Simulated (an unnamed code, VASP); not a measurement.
# AgBr: VASP beside the unnamed code, part 3 of 3

Aim: how closely do two programs agree when they are given the same cell, functional and k mesh? The cell is generated by rule, not measured, and may not be a known phase. The cell is taken from a series of runs on this material, whose earlier steps may have relaxed, scaled, displaced or heated it; both programs get it as it stands.

VASP 6.6.1 and the unnamed code.

So far: Starting point; VASP: zone-centre phonons, PBE.

The structure was built from a prototype and need not be the compound's stable phase.

## (3) the unnamed code: zone-centre phonons, PBE

Level of this step: the unnamed code beside VASP: Kohn-Sham DFT, plane waves, PBE (unnamed code).

The unnamed code runs on its PAW soft_1 files.

The same cell, functional and mesh now go to the unnamed code, which takes its cutoff from its data sets.

The input, input.yaml:

```yaml
crystal:
  lattice:
    - [4.2672530952, 0.0, 0.0]
    - [-2.1336265476, 3.6955495848, 0.0]
    - [0.0, 0.0, 6.3626524306]
  atoms:
    - { symbol: Ag, position: [0.0, 0.0, 0.0] }
    - { symbol: Ag, position: [0.0, 0.0, 0.5] }
    - { symbol: Br, position: [0.3333333333, 0.6666666667, 0.25] }
    - { symbol: Br, position: [0.6666666667, 0.3333333333, 0.75] }
kpoints:
  mp_grid: { grid: [9, 9, 6] }
hamiltonian:
  xc: pbe
  pseudopotentials: { kind: paw, paw: { folder: soft_1 } }
scf:
  occupations: { method: fixed }
output:
  eigenvalues: true
phonons:
  method: dfpt
  dielectric: true
  rigid_motions: translations
  raman: true
```

Run with:

```bash
> dft run input.yaml --threads 4 --pin off --max-ram 10240MiB --backend cpu --events-out ev --progress --plain --runs-dir out
```

Numbers of over 12 decimals in the logs are rounded to 6 here.

The program printed:

```text
Engine: dft, aarch64-unknown-linux-gnu
Pseudopotentials: kind: paw
Pseudopotential: Ag, paw, valence charge 19, recommended cutoff 420 eV (normal), soft_1/Ag.paw
Pseudopotential: Br, paw, valence charge 7, recommended cutoff 420 eV (normal), soft_1/Br.paw
Functional definition: PBE
  parameter kappa = 0.804
  parameter beta = 0.066725
  exchange = pbe_x(kappa = kappa, mu = beta*pi^2/3)
  correlation = pbe_c(beta = beta)
Crystal: 4 atoms, lattice volume = 100.338 Å³
Basis set: ecut = 420 eV, 1959 PW (Γ), exchange–correlation on 60×60×96 points (8 copies of the dense FFT grid, shifted against one another)
Bands: 32, of which v1, the nominal top of the filled ones, is band 26 counted from 1 (25 counted from 0)
Symmetry: 24 space group operations
k-points: 140 of 486 (irreducible under 2 space group operations, time reversal used)
Non-local potential: Ag, projectors of the file, l = 0: 3, l = 1: 2, l = 2: 2, l = 3: 1
Non-local potential: Br, projectors of the file, l = 0: 2, l = 1: 2, l = 2: 2
PAW form: soft (Blöchl's): semilocal exchange-correlation on the pseudo side does not see the compensation charge
PAW one-centre angular grid: Ag, 590 points (default); XC on 64 Gauss nodes
PAW one-centre angular grid: Br, 110 points (default); XC on 64 Gauss nodes
Initial density: superposition of atomic densities (chi_scale 0.1, normalization cell, long waves kept (reshape's long-wave potential 0.00 eV rms))
Initial wavefunctions: pseudopotential atomic-orbital guess
Functional: x = pbe(κ = 0.804, μ = 0.219515), c = pbe(β = 0.066725)
SCF iter   1: F=—  HF=-20749.666907 eV  |F-HF|=—  |Δ(HF+E_count)|=         —  Δρ=4.28e-2  dr2=2.48e0  ethr=3.10e-3  ⟨swp⟩=4.1  Hψ=14061  notcnv=0  defer=470
preconditioner: auto → Resta (q_TF=auto, 2.445 Å⁻¹)  ε∞=5.8  [insulator: Δε(μ)=0.496 eV  Ē_g=10.195 eV  n_scr=22 (ndim 8)  ℏωp=22.2 eV  f_vac=0.043  ε∞_Penn≈5.8]
SCF iter   2: F=—  HF=-20748.924353 eV  |F-HF|=—  |Δ(HF+E_count)|=   7.43e-1  Δρ=1.15e-2  dr2=1.65e-1  ethr=3.10e-3  ⟨swp⟩=2.8  Hψ=8273  notcnv=0  defer=543
SCF iter   3: F=—  HF=-20748.887955 eV  |F-HF|=—  |Δ(HF+E_count)|=   3.64e-2  Δρ=5.02e-3  dr2=2.58e-2  ethr=3.18e-4  ⟨swp⟩=3.3  Hψ=7887  notcnv=0  defer=560
SCF iter   4: F=—  HF=-20748.885408 eV  |F-HF|=—  |Δ(HF+E_count)|=   2.55e-3  Δρ=1.29e-3  dr2=2.17e-3  ethr=4.97e-5  ⟨swp⟩=3.4  Hψ=7409  notcnv=0  defer=560
SCF iter   5: F=—  HF=-20748.885758 eV  |F-HF|=—  |Δ(HF+E_count)|=   3.50e-4  Δρ=3.69e-4  dr2=2.19e-4  ethr=4.17e-6  ⟨swp⟩=2.2  Hψ=7271  notcnv=0  defer=560
SCF iter   6: F=—  HF=-20748.885965 eV  |F-HF|=—  |Δ(HF+E_count)|=   2.08e-4  Δρ=5.90e-5  dr2=3.85e-6  ethr=4.21e-7  ⟨swp⟩=2.0  Hψ=6937  notcnv=0  defer=560
SCF iter   7: F=—  HF=-20748.885988 eV  |F-HF|=—  |Δ(HF+E_count)|=   2.30e-5  Δρ=1.79e-5  dr2=4.37e-7  ethr=7.39e-9  ⟨swp⟩=2.0  Hψ=6739  notcnv=0  defer=253
SCF iter   8: F=—  HF=-20748.885990 eV  |F-HF|=—  |Δ(HF+E_count)|=   1.56e-6  Δρ=4.80e-6  dr2=2.48e-8  ethr=8.41e-10  ⟨swp⟩=2.0  Hψ=6759  notcnv=0  defer=272
SCF iter   9: F=—  HF=-20748.885990 eV  |F-HF|=—  |Δ(HF+E_count)|=   1.29e-8  Δρ=6.98e-7  dr2=5.41e-10  ethr=4.78e-11  ⟨swp⟩=2.0  Hψ=6546  notcnv=0  defer=273
SCF iter  10: F=-20748.885990 eV  HF=-20748.885990 eV  |F-HF|=3.27e-11  |Δ(HF+E_count)|=  7.53e-10  Δρ=1.52e-7  dr2=2.21e-11  ethr=1.00e-12  ⟨swp⟩=12.1  Hψ=29420  notcnv=0
SCF 1 converged in 10 iterations: F = -20748.885990 eV  dr2 = 2.21e-11
  greatest PAW one-centre occupation: 1.001 electrons in one spin orbital (limit 2), on the Ag atom at site 1 (counted from 0), in its partial waves of l = 0
NSCF: frozen V_eff on 4 k-points
DFPT response loops at Γ: preconditioner auto → Resta (q_TF=auto, 2.445 Å⁻¹)  ε∞=9.9 (no band partly filled); β = 1.00, the filter's whole step (`scf.mixing.beta` (0.50) is not read by the response loops at its default; to damp them type it under 1.00, their step now; it binds the ground state too); Broyden in place of MSR1
── the response to a field inside a basis, on 10×10×6 k-points: an SCF that follows is theirs, and a resumed run solves both again ──
Bands: 27, of which v1, the nominal top of the filled ones, is band 26 counted from 1 (25 counted from 0)
k-points: 90
Initial density: handed on by an earlier stage of this run
Initial wavefunctions: pseudopotential atomic-orbital guess (no wavefunctions were taken with the density)
Eigensolver: Dense (90 Hₖ)
SCF iter   1: F=—  HF=-20748.860675 eV  |F-HF|=—  |Δ(HF+E_count)|=         —  Δρ=3.02e-4  dr2=1.07e-5  ethr=1.00e-1
preconditioner: auto → Resta (q_TF=auto, 2.445 Å⁻¹)  ε∞=11.3  [insulator: Δε(μ)=0.704 eV  Ē_g=6.920 eV  n_scr=22 (ndim 8)  ℏωp=22.2 eV  f_vac=0.060  ε∞_Penn≈11.3]
SCF iter   2: F=—  HF=-20748.860700 eV  |F-HF|=—  |Δ(HF+E_count)|=   2.43e-5  Δρ=1.64e-4  dr2=4.51e-6  ethr=2.06e-8
SCF iter   3: F=—  HF=-20748.860710 eV  |F-HF|=—  |Δ(HF+E_count)|=   1.05e-5  Δρ=2.98e-5  dr2=4.45e-7  ethr=8.67e-9
SCF iter   4: F=—  HF=-20748.860710 eV  |F-HF|=—  |Δ(HF+E_count)|=   2.48e-8  Δρ=4.66e-6  dr2=1.50e-8  ethr=8.56e-10
SCF iter   5: F=—  HF=-20748.860710 eV  |F-HF|=—  |Δ(HF+E_count)|=   3.28e-8  Δρ=9.82e-7  dr2=1.61e-9  ethr=2.88e-11
SCF iter   6: F=—  HF=-20748.860710 eV  |F-HF|=—  |Δ(HF+E_count)|=   1.69e-9  Δρ=2.89e-7  dr2=1.31e-10  ethr=3.09e-12
[...]
SCF converged after 10 iterations
Free energy (F): -20748.885990 eV
Harris-Foulkes:  -20748.885990 eV  (|F-HF|=3.27e-11)
Internal energy: -20748.885990 eV  (E = F + TS)
E sigma→0 (E₀):  -20748.885990 eV
Fermi energy:    7.117586 eV
--- Per-component energies (eV) ---
  E_band       = -767.570441
  E_kinetic    = 1199.042053
  E_local      = -6744.809968  (includes V_loc(G=0)·N_el)
  E_nonlocal   = 171.063847
  E_hartree    = 3120.045009
  E_xc         = -707.622131
  E_vxc        = -614.604866  (∫ρ·V_xc dr)
  E_paw        = -12543.571735  (= ΣΔE_a)
  E_vpaw       = -1018.352594  (= ΣTr[D̂ρ^β])
  E_aug_tail   = 0.000744  (compensation charges beyond the density's cutoff)
  E_ewald      = -5243.033809
  E_smearing   = -0.000000  (= −TS)
  E_closure    = 0.000000  (closes the sum)
  Σ components = -20748.885990   (vs F -20748.885990, Δ=0.00e0)
--- Band table (eV; the first three rows and the last of 140) ---
  k-point 0: bands = [... 22 lower, 5.7709, 5.8097, 7.1081, 7.1081, 7.7346, 10.7208, 14.0919, 14.0919, ... 2 higher]
  k-point 1: bands = [... 22 lower, 5.6465, 5.6714, 7.0400, 7.0400, 8.1850, 10.6823, 14.1134, 14.1496, ... 2 higher]
  k-point 2: bands = [... 22 lower, 6.1009, 6.1009, 6.8386, 6.8386, 9.0272, 10.4323, 14.2519, 14.3427, ... 2 higher]
  k-point 139: bands = [... 22 lower, 5.3560, 5.3560, 6.7152, 6.7152, 10.8108, 10.8108, 13.4439, 13.4439, ... 2 higher]
--- Phonons (Γ-DFPT): 4 representative perturbations + reference, on 140 of 486 k-points (Σ response iterations 12) ---
  k mesh reduced under 2 symmetry operations, with k and −k counted as one. Each operation leaves every solved perturbation unchanged. A smaller set is not considered because the run solves the response to a homogeneous field
  ASR residual: 1.126e-4 → 0.000e0 eV/Å²; symmetrization residual: 5.899e-6 eV/Å²
  ASR residual per site (eV/Å²): 1.13e-4 1.13e-4 3.73e-6 3.73e-6
  Γ frequencies (cm⁻¹): 0.00 0.00 0.00 41.00 43.45 43.45 56.88 56.88 74.82 74.82 79.55 117.99
  ε∞ (high-frequency dielectric tensor):
        5.986312     0.000000     0.000000
       -0.000000     5.986312     0.000000
        0.000000     0.000000     5.848040
  ε⁰ (static dielectric tensor: ions relaxed, cell fixed):
       15.266539    -0.000000     0.000000
       -0.000000    15.266539     0.000000
        0.000000     0.000000    32.570519
  ε⁰ − ε∞ (ionic part):
        9.280227    -0.000000     0.000000
       -0.000000     9.280227     0.000000
        0.000000     0.000000    26.722479
  softest optical mode at Γ: 41.00 cm⁻¹; the repairs (sum rule, projections) moved no ω² at Γ by more than (0.72 cm⁻¹)²
  Born effective charges Z* (e; rows j = field, columns β = displacement):
    site 0:
         1.55929    0.00000   -0.00000
        -0.00000    1.55929   -0.00000
        -0.00000    0.00000    1.44988
    site 1:
         1.55929    0.00000    0.00000
        -0.00000    1.55929    0.00000
         0.00000   -0.00000    1.44988
    site 2:
        -1.55929   -0.00000    0.00000
         0.00000   -1.55929    0.00000
         0.00000    0.00000   -1.44988
    site 3:
        -1.55929   -0.00000    0.00000
         0.00000   -1.55929    0.00000
         0.00000    0.00000   -1.44988
  Z* charge neutrality: 5.078e-3 e pre-enforcement
  solved inside a basis spanned on kpoints, on 10×10×6 k-points transformed towards the longest dipole: ε∞ is read to err by 2.0e-2, Z* by 2.4e-2 e (field_mesh: kpoints solves on kpoints); Z* is corrected for what the basis lacks
  Raman tensors (in the event stream and the table raman_tensors.tsv): an entry may err by 5.8e-3 Å², one of the second-order susceptibility by 1.1e-19 pm/V (basis, points and sum rule); their sum over the sites missed zero by 3.553e-15 Å² ahead of its enforcement
  optical modes at Γ without the LO–TO term, one row a degenerate level:
      ω (cm⁻¹)  modes    IR ((D/Å)²/amu)  static Raman (Å⁴/amu)  depolarisation
         41.00      1             2.1131                 0.0000               —
         43.45      2             0.0000                 0.0000               —
         56.88      2             0.0000                53.0975           0.750
         74.82      2             4.8881                 0.0000               —
         79.55      1             0.0000                 0.0000               —
        117.99      1             0.0000                 0.0000               —
  optical modes at Γ + LO–TO along q̂ = [1.0000, 0.0000, 0.0000]:
      ω (cm⁻¹)  modes    IR ((D/Å)²/amu)  static Raman (Å⁴/amu)  depolarisation
         41.00      1             2.1131                 0.0000               —
         43.45      2             0.0000                 0.0000               —
         56.88      2             0.0000                53.0975           0.750
         74.82      1             2.4441                 0.0000               —
         79.55      1             0.0000                 0.0000               —
        117.99      1             0.0000                 0.0000               —
        119.49      1             2.4441                 0.0000               —
  optical modes at Γ + LO–TO along q̂ = [0.0000, 1.0000, 0.0000]:
      ω (cm⁻¹)  modes    IR ((D/Å)²/amu)  static Raman (Å⁴/amu)  depolarisation
         41.00      1             2.1131                 0.0000               —
         43.45      2             0.0000                 0.0000               —
         56.88      2             0.0000                53.0975           0.750
         74.82      1             2.4441                 0.0000               —
         79.55      1             0.0000                 0.0000               —
        117.99      1             0.0000                 0.0000               —
        119.49      1             2.4441                 0.0000               —
  optical modes at Γ + LO–TO along q̂ = [0.0000, 0.0000, 1.0000]:
      ω (cm⁻¹)  modes    IR ((D/Å)²/amu)  static Raman (Å⁴/amu)  depolarisation
         43.45      2             0.0000                 0.0000               —
         56.88      2             0.0000                53.0975           0.750
         74.82      2             4.8881                 0.0000               —
         79.55      1             0.0000                 0.0000               —
         96.76      1             2.1131                 0.0000               —
        117.99      1             0.0000                 0.0000               —
```

It took 7.4 min on 4 threads of Arm Neoverse V2, shared host; peak memory 2.3 GiB.

The column dr2 measures how far the density is from self-consistency, as an energy; F and HF (Harris–Foulkes) agree once it is small.

## (4) Side by side

Known differences besides the potentials themselves: fixed occupations in the unnamed code, narrow Gaussian smearing in VASP; VASP's response is taken on the typed mesh, the unnamed code refines its own for the field response alone; the data sets hold 52 valence electrons in the unnamed code (on its PAW soft_1 files) and 36 in VASP; the cutoff is 420 eV in the unnamed code and 500 eV in VASP. Total energies have different zeros and are not compared.

The two programs side by side:

```
                                     quantity  unnamed  VASP  difference
                                        ε∞ xx    5.99   5.95     +0.64 %
                                        ε∞ yy    5.99   5.95     +0.64 %
                                        ε∞ zz    5.85   5.79     +0.93 %
Born charge of Ag1 (mean of the diagonal) (e)    1.52   1.52       +0.01
Born charge of Br3 (mean of the diagonal) (e)   -1.52  -1.52       -0.01
                        optical mode 1 (cm⁻¹)    41.0   39.9        +1.1
                   optical mode 2 to 3 (cm⁻¹)    43.5   42.7        +0.7
                   optical mode 4 to 5 (cm⁻¹)    56.9   56.2     +1.27 %
                   optical mode 6 to 7 (cm⁻¹)    74.8   74.2     +0.82 %
                        optical mode 8 (cm⁻¹)    79.5   78.6     +1.25 %
                        optical mode 9 (cm⁻¹)   118.0  118.0     +0.02 %
```

Modes are paired by rising frequency, not by their patterns, so a pair may set unlike modes beside each other; they are those without the splitting of longitudinal modes.

## (5) What came out

```yaml
r_m_s_difference_of_the_optical_zone_centre_modes_each_program_s_sorted_by_frequency_zone_centre_phonons_pbe: 0.75 cm⁻¹
difference_in_optical_mode_4_to_5_zone_centre_phonons_pbe: +1.3 %
```

**Reading.** The r.m.s. difference of the optical zone-centre modes, each program's sorted by frequency is 0.75 cm⁻¹ (zone-centre phonons, PBE). The data sets hold unlike numbers of valence electrons (52 in the unnamed code and 36 in VASP), so part of the differences may come from the potentials. Among the rows given in per cent, the largest difference of the zone-centre phonons, PBE pair is in optical mode 4 to 5, +1.3 %. How closely two codes agree says nothing of how well the functional describes the real material.

[Lines on the potential files, build, host, timing and source positions are cut from VASP's logs without a mark.]

[Logs are printed without paths, hosts, clocks, repeated set-up lines and the standing remarks that a program may print on its own settings, such as how far it seeks lower states.]

[Hosts, paths, dates, database ids (printed as entryN), source tags and the programs' standing remarks are cut or masked in the printed files.]

[VASP runs that did not converge can be left out without a line of their own.]
